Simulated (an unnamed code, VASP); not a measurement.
**TeIrSe (1T-IrSeTe, 1 layer) in two plane-wave programs**

One calculation is typed for both programs; each brings its own data sets. How far apart do they land? The structure shown is the start of the unnamed-code relaxation below; VASP solves that cell, so the two are compared at the walk's first step.

Program: the unnamed code. Level of theory: plane waves, with VASP 6.6.1 beside it; PBE. Results are calculated unless marked as measured.

### Step 1. Starting point

The cell holds 3 atoms: 1 Te, 1 Ir and 1 Se. Its edges and angles: a = 3.685 Å, b = 3.685 Å, c = 19.903 Å, α = 90.0°, β = 90.0°, γ = 120.0°. Vacuum lies along c.

### Step 2. The unnamed code: relaxation, PBE

The unnamed code runs on its default PAW (the set named soft_2) files.

The two programs are compared at the cell with which this relaxation starts, whose forces are those of its first step.

input.yaml reads:

```yaml
crystal:
  lattice:
    - [3.685307, 0.0, 0.0]
    - [-1.8426535, 3.1915694827, 0.0]
    - [0.0, 0.0, 19.9028290188]
  atoms:
    - { symbol: Te, position: [0.6666666667, 0.3333333333, 0.4270749647] }
    - { symbol: Ir, position: [0.0, 0.0, 0.5080350314] }
    - { symbol: Se, position: [0.3333333333, 0.6666666667, 0.5729250353] }
kpoints:
  mp_grid: { grid: [12, 12, 1] }
hamiltonian:
  xc: pbe
scf:
  occupations: { method: fermi_dirac, width: 0.05 }
  convergence: { dr2_threshold: 1.0e-08 }
efield:
  axis: 3
  dipole_correction: true
  ramp_position: 0.97
  ramp_width: 0.04
relax:
  f_tol: 0.01
  cell: { fix: [c, alpha, beta] }
output:
  write_potential: true
  write_density: true
  volumetric_format: npy
```

Launch:

```console
> dft run input.yaml --threads 4 --pin off --max-ram 8192MiB --backend cpu --events-out ev --progress --plain --runs-dir out
```

Numbers of over 12 decimals in the logs are rounded to 6 here.

What it wrote:

```text
Warning: relax.cell: scf.convergence.dr2_threshold = 1e-8 eV is looser than the 3e-10 eV advised for a relaxation that steers and ends on the stress (1e-10 eV for each atom of the cell: 3). What an SCF threshold leaves in a stress goes as its square root, and in the free energy as the threshold itself, and one threshold admits the most on a small cell: [figures from the program's tests cut] Set scf.convergence.dr2_threshold to 3e-10 eV or tighter. The threshold is an SCF's pass mark: one that does not reach it within its budget of iterations ends unconverged, or closes short of it on a stop that the run arms, and scf.convergence.dr2_threshold's page says what that costs each kind of run
Engine: dft, aarch64-unknown-linux-gnu
Pseudopotentials: kind: paw
Pseudopotential: Te, paw, valence charge 16, recommended cutoff 420 eV (normal), Te.paw
Pseudopotential: Ir, paw, valence charge 17, recommended cutoff 420 eV (normal), Ir.paw
Pseudopotential: Se, paw, valence charge 16, recommended cutoff 420 eV (normal), Se.paw
Functional definition: PBE
  parameter kappa = 0.804
  parameter beta = 0.066725
  exchange = pbe_x(kappa = kappa, mu = beta*pi^2/3)
  correlation = pbe_c(beta = beta)
Crystal: 3 atoms, lattice volume = 234.095 Å³
Basis set: ecut = 420 eV, 4591 PW (Γ), exchange–correlation on 50×50×270 points (8 copies of the dense FFT grid, shifted against one another)
Bands: 30, of which v1, the nominal top of the filled ones, is band 25 counted from 1 (24 counted from 0)
Symmetry: 6 space group operations
Space group: P3m1 (ITA 156), of the structure as read, at distance tolerance 6.2e-5 Å
k-points: 19 of 144 (time reversal used)
Non-local potential: Te, projectors of the file, l = 0: 2, l = 1: 2, l = 2: 2, l = 3: 2
Non-local potential: Ir, projectors of the file, l = 0: 3, l = 1: 2, l = 2: 2, l = 3: 1
Non-local potential: Se, projectors of the file, l = 0: 2, l = 1: 2, l = 2: 3, l = 3: 1
PAW form: soft (Blöchl's): semilocal exchange-correlation on the pseudo side does not see the compensation charge
PAW one-centre angular grid: Te, 590 points (default); XC on 64 Gauss nodes
PAW one-centre angular grid: Ir, 590 points (default); XC on 64 Gauss nodes
PAW one-centre angular grid: Se, 590 points (default); XC on 64 Gauss nodes
Initial density: superposition of atomic densities (neutral atoms: chi_scale 0, normalization atom), corrected by the library's trained network
Initial wavefunctions: pseudopotential atomic-orbital guess
Functional: x = pbe(κ = 0.804, μ = 0.219515), c = pbe(β = 0.066725)
SCF iter   1: F=—  HF=-24384.775783 eV  |F-HF|=—  |Δ(HF+E_count)|=         —  Δρ=3.82e-3  dr2=4.35e-2  ethr=1.77e-3  p=-0.043 e·Å  D=-3.35e-2 V/Å  ΔV_dip=0.67 eV  dr2_dipole=2.45e-3  V_vac-E_F(+/−)=5.10/4.43 eV  ⟨swp⟩=8.8  Hψ=2868  notcnv=0
efield: sawtooth ramp at fractional position 0.9700 (set: `efield.ramp_position`, or a place that a band, a saddle search or an elastic batch's reference lends), width 0.0400; the density the first Hamiltonian is built on has a dipole p = -0.043 e·Å; the dipole correction subtracts the counter field D = -3.35e-2 V/Å, which shifts the + side's vacuum level by +0.67 eV against the − side's; the planar-averaged density in the ramp window peaks in size at 6.7e-6 e/Å³
preconditioner: auto → LDOS  [metal: Δε(μ)=0.073 eV  Ē_g=8.671 eV  σ=0.050 eV  W_gap=0.32  n_scr=42 (ndim 8)  ℏωp=11.1 eV  f_vac=0.678  D(μ)=2.59/eV (n_scr^D=8)  β→1.0]
SCF iter   2: F=—  HF=-24384.769096 eV  |F-HF|=—  |Δ(HF+E_count)|=   6.69e-3  Δρ=1.45e-3  dr2=1.22e-2  ethr=8.89e-5  p=-0.015 e·Å  D=-1.14e-2 V/Å  ΔV_dip=0.23 eV  dr2_dipole=1.95e-4  V_vac-E_F(+/−)=5.03/4.81 eV  ⟨swp⟩=3.8  Hψ=1300  notcnv=0  defer=16
SCF iter   3: F=—  HF=-24384.767661 eV  |F-HF|=—  |Δ(HF+E_count)|=   1.44e-3  Δρ=9.80e-4  dr2=3.04e-3  ethr=2.49e-5  p=-0.018 e·Å  D=-1.39e-2 V/Å  ΔV_dip=0.28 eV  dr2_dipole=1.41e-5  V_vac-E_F(+/−)=5.00/4.72 eV  ⟨swp⟩=2.2  Hψ=940  notcnv=0  defer=16
SCF iter   4: F=—  HF=-24384.767069 eV  |F-HF|=—  |Δ(HF+E_count)|=   5.92e-4  Δρ=3.99e-4  dr2=4.13e-4  ethr=6.20e-6  p=-0.017 e·Å  D=-1.31e-2 V/Å  ΔV_dip=0.26 eV  dr2_dipole=4.34e-6  V_vac-E_F(+/−)=4.98/4.72 eV  ⟨swp⟩=2.0  Hψ=902  notcnv=0  defer=16
SCF iter   5: F=—  HF=-24384.767003 eV  |F-HF|=—  |Δ(HF+E_count)|=   6.61e-5  Δρ=1.09e-4  dr2=3.23e-5  ethr=8.43e-7  p=-0.016 e·Å  D=-1.21e-2 V/Å  ΔV_dip=0.24 eV  dr2_dipole=8.94e-7  V_vac-E_F(+/−)=4.98/4.73 eV  ⟨swp⟩=2.5  Hψ=901  notcnv=0  defer=16
[...]
efield: sawtooth ramp at fractional position 0.9700 (set: `efield.ramp_position`, or a place that a band, a saddle search or an elastic batch's reference lends), width 0.0400; the density the first Hamiltonian is built on has a dipole p = -0.013 e·Å; the dipole correction subtracts the counter field D = -9.52e-3 V/Å, which shifts the + side's vacuum level by +0.19 eV against the − side's; the planar-averaged density in the ramp window peaks in size at 9.9e-6 e/Å³
preconditioner: auto → LDOS  [metal: Δε(μ)=0.117 eV  Ē_g=8.510 eV  σ=0.050 eV  W_gap=0.43  n_scr=42 (ndim 8)  ℏωp=10.8 eV  f_vac=0.686  D(μ)=3.31/eV (n_scr^D=8)  β→1.0]
SCF iter   2: F=—  HF=-24384.811774 eV  |F-HF|=—  |Δ(HF+E_count)|=   1.04e-2  Δρ=1.57e-5  dr2=2.46e-6  ethr=2.11e-8  p=-0.013 e·Å  D=-9.48e-3 V/Å  ΔV_dip=0.19 eV  dr2_dipole=1.33e-10  V_vac-E_F(+/−)=5.02/4.83 eV  ⟨swp⟩=4.1  Hψ=1666  notcnv=0  defer=4
SCF iter   3: F=—  HF=-24384.811814 eV  |F-HF|=—  |Δ(HF+E_count)|=   3.97e-5  Δρ=8.28e-6  dr2=2.85e-7  ethr=5.02e-9  p=-0.013 e·Å  D=-9.55e-3 V/Å  ΔV_dip=0.19 eV  dr2_dipole=2.49e-8  V_vac-E_F(+/−)=5.02/4.83 eV  ⟨swp⟩=3.0  Hψ=1072  notcnv=0  defer=4
SCF iter   4: F=—  HF=-24384.811831 eV  |F-HF|=—  |Δ(HF+E_count)|=   1.72e-5  Δρ=3.24e-6  dr2=4.77e-8  ethr=5.83e-10  p=-0.013 e·Å  D=-9.54e-3 V/Å  ΔV_dip=0.19 eV  dr2_dipole=3.52e-9  V_vac-E_F(+/−)=5.01/4.82 eV  ⟨swp⟩=2.3  Hψ=975  notcnv=0  defer=4
iter 5 met the thresholds in force, and the SCF goes on: an eigenvalue changes by 5.43 meV, over its tolerance of 3.16 meV (output.eigenvalues, Limitations)
SCF iter   5: F=-24384.811831 eV  HF=-24384.811831 eV  |F-HF|=2.95e-7  |Δ(HF+E_count)|=   1.19e-8  Δρ=8.83e-7  dr2=4.03e-9  ethr=2.04e-11  p=-0.013 e·Å  D=-9.52e-3 V/Å  ΔV_dip=0.19 eV  dr2_dipole=1.23e-9  V_vac-E_F(+/−)=5.01/4.82 eV  ⟨swp⟩=14.6  Hψ=4365  notcnv=0
SCF iter   6: F=-24384.811831 eV  HF=-24384.811831 eV  |F-HF|=3.83e-8  |Δ(HF+E_count)|=   2.61e-7  Δρ=3.16e-7  dr2=4.85e-10  ethr=8.22e-12  p=-0.013 e·Å  D=-9.52e-3 V/Å  ΔV_dip=0.19 eV  dr2_dipole=8.02e-11  V_vac-E_F(+/−)=5.01/4.82 eV  ⟨swp⟩=8.2  Hψ=3671  notcnv=0
SCF 6 converged in 6 iterations: F = -24384.811831 eV  dr2 = 4.85e-10
relax step   6: F+E_penalty+E_count = -24384.81183115 eV  Δ(F+E_penalty+E_count) = -7.698e-4 eV  max|allowed force component| = 3.965e-3 eV/Å  Δτ_max = 0.0000 Å  P = +0.007 GPa  Ω = 249.472 Å³  fix = [c, alpha, beta]  reactions: c +0.005 GPa  stress off target by 7.48e-3 GPa on what of the cell is left free  SCF on the basis re-selected at this cell (its energy is not comparable with the rows above)  (6 SCF iters)
basis re-selected at this cell: Δ(F+E_penalty+E_count) = -7.698e-4 eV, ΔP = -0.002 GPa vs the last step (what re-selecting the basis moved, of the pressure what is left beyond the Pulay correction that the steps carried, after the strain that the cell walked since its last selection, with what the two solves' SCF thresholds leave and, on support functions, any second-order correction that the steps lacked; it is no measure of the basis error at this ecutwfc). The dense FFT grid was sized anew with the basis: this SCF ran on 27×27×135 points, the steps before it on 25×25×135, so part of this shift can come from that change (see relax.cell in the input reference). [rest of the remark cut]
WARN: The input density's exchange-correlation potential varies sharply where the density is thin. Do not read a vacuum level from v_tot or v_xc, or from such a field of the output density. On a cell that repeats whose density bears no net charge and no dipole along the vacuum's axis use v_es (v_loc + v_h of the components); under efield.dipole_correction with no amplitude use v_es + v_field, which holds any external [...]
SCF converged after 6 iterations
an eigenvalue changed by more than its tolerance at an iteration that met the thresholds in force, so the SCF went on 1 time: the last check found none over its tolerance
Free energy (F): -24384.811831 eV
Harris-Foulkes:  -24384.811831 eV  (|F-HF|=3.83e-8)
Internal energy: -24384.785735 eV  (E = F + TS)
E sigma→0 (E₀):  -24384.798783 eV
Entropy (-TS):   -0.026096 eV (-8.699 meV/atom)
Fermi energy:    -0.121119 eV
Dipole field:    D = -0.009505 V/Å  (p = -0.013104 e·Å, saw-weighted, corrected)
Work function:   Φ+ = 5.0134 eV   Φ− = 4.8242 eV
Levels:          The Fermi level and band energies are counted from a zero that moves with the ramp; work functions are not
--- Per-component energies (eV) ---
  E_band       = -1428.315780
  E_kinetic    = 922.114034
  E_local      = -40872.509123  (includes V_loc(G=0)·N_el)
  E_nonlocal   = -830.829649
  E_hartree    = 20124.976264
  E_xc         = -495.351351
  E_vxc        = -500.887255  (∫ρ·V_xc dr)
  E_paw        = -15799.077152  (= ΣΔE_a)
  E_vpaw       = -396.272725  (= ΣTr[D̂ρ^β])
  E_aug_tail   = -0.000715  (compensation charges beyond the density's cutoff)
  E_efield     = 0.000062  (sawtooth field / dipole correction)
  E_vefield    = 0.118809  (∫n·V_field dr)
  E_ewald      = 12565.891895
  E_smearing   = -0.026096  (= −TS)
  E_closure    = -0.000000  (closes the sum)
  Σ components = -24384.811831   (vs F -24384.811831, Δ=0.00e0)
--- Forces (eV/Å), atoms counted from 1 ---
  atom   1  Te     0.00000000    -0.00000000    -0.00396668
  atom   2  Ir    -0.00000000    -0.00000000     0.00277817
  atom   3  Se    -0.00000000     0.00000000     0.00118282
  max |Σ_I F_I| component: 5.69e-6 eV/Å
--- Stress (GPa, compression-positive) ---
        0.007481      -0.000000      -0.000000
       -0.000000       0.007481       0.000000
       -0.000000       0.000000       0.004770
  P = ⅓ Tr σ = 0.0066 GPa (0.066 kbar)
--- Band table (eV; the first three rows and the last of 19) ---
  k-point 0: bands = [... 21 lower, -1.6409, -0.4859, -0.0496, -0.0496, 3.1718, 3.1718, 3.6717, 4.4997, ... 1 higher]
  k-point 1: bands = [... 21 lower, -1.6307, -0.7621, -0.0132, 0.0964, 2.5649, 3.0205, 3.9277, 4.6120, ... 1 higher]
  k-point 2: bands = [... 21 lower, -1.7819, -0.8298, -0.0178, 0.1565, 1.7014, 2.7531, 4.3780, 4.8831, ... 1 higher]
  k-point 18: bands = [... 21 lower, -2.9902, -1.7403, -0.9316, -0.4547, 1.1340, 2.4099, 5.0207, 6.8553, ... 1 higher]
--- Relaxed structure (5 steps of the walk, 5 accepted, 1 SCFs on fresh bases) ---
  F+E_penalty+E_count = -24384.81183115 eV   max|allowed force component| = 3.965e-3 eV/Å   (the final SCF, on the basis selected at the relaxed cell)
  cell:  # Å, volume = 249.4721 Å³
    - [3.804418, 8.8160097830515e-18, 0]
    - [-1.902209, 3.294723, 0]
    - [0, 0, 19.9028290188]
  atoms:
    - { symbol: Te, position: [0.666667, 0.333333, 0.430841] }
    - { symbol: Ir, position: [-3.103926320372197e-19, 0, 0.508812] }
    - { symbol: Se, position: [0.333333, 0.666667, 0.568383] }
```

Elapsed: 20 s, on 4 threads of Arm Neoverse V1, shared host; peak memory 0.63 GiB.

The column dr2 measures how far the density is from self-consistency, as an energy; F and HF (Harris–Foulkes) agree once it is small.

(Part 1 of 2 ends here.)

[Lines on the potential files, build, host, timing and source positions are cut from VASP's logs without a mark.]

[Logs are printed without paths, hosts, clocks, repeated set-up lines and the standing remarks that a program may print on its own settings, such as how far it seeks lower states.]

[Hosts, paths, dates, database ids (printed as entryN), source tags and the programs' standing remarks are cut or masked in the printed files.]

[VASP runs that did not converge can be left out without a line of their own.]
